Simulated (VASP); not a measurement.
OSZICAR of a VASP run on HgSe (zinc blende):

File OSZICAR:
```
       N       E                     dE             d eps       ncg     rms          rms(c)
DAV:   1     0.116065633565E+03    0.11607E+03   -0.85886E+03  1464   0.121E+03
DAV:   2     0.460993648612E+00   -0.11560E+03   -0.10981E+03  1641   0.286E+02
DAV:   3    -0.414207647873E+01   -0.46031E+01   -0.45798E+01  1741   0.587E+01
DAV:   4    -0.416479532574E+01   -0.22719E-01   -0.22715E-01  1626   0.428E+00
DAV:   5    -0.416491857787E+01   -0.12325E-03   -0.12325E-03  1686   0.292E-01    0.994E+00
DAV:   6    -0.386423032014E+01    0.30069E+00   -0.61515E-01  2040   0.125E+01    0.734E+00
DAV:   7    -0.385117017242E+01    0.13060E-01   -0.16357E-01  1576   0.347E+00    0.284E+00
DAV:   8    -0.384984949955E+01    0.13207E-02   -0.22985E-02  1536   0.227E+00    0.265E-01
DAV:   9    -0.384964145041E+01    0.20805E-03   -0.25223E-03  1676   0.822E-01    0.114E-01
DAV:  10    -0.384964477383E+01   -0.33234E-05   -0.19179E-04  1571   0.211E-01    0.313E-02
DAV:  11    -0.384965955933E+01   -0.14786E-04   -0.48481E-05  1541   0.808E-02    0.149E-02
DAV:  12    -0.384965768236E+01    0.18770E-05   -0.13739E-05  1726   0.617E-02    0.514E-03
DAV:  13    -0.384965790761E+01   -0.22525E-06   -0.12363E-06  1091   0.972E-03
   1 F= -.56311028E+00 E0= -.56316254E+00  d E =-.563110E+00
```

### Question
Which electronic solver shows in the log?

### Answer
It is blocked Davidson (ALGO = Normal, or the opening steps of other solvers). The INCAR had ALGO = Normal.

### Question
Can the final energy be trusted as converged?

### Answer
The run converged. It stopped with EDIFF = 1E-6, NELM = 100, NSW = 40 and EDIFFG = -0.02 after 1 ionic step (PBE GGA, plane waves, VASP's PBE PAW potentials (set 64)).

The compound is HgSe in the zinc blende structure. This run relaxes it under an external pressure of 10 GPa, so F and E0 in the last line include the pressure–volume term, which the energies of the DAV steps leave out.
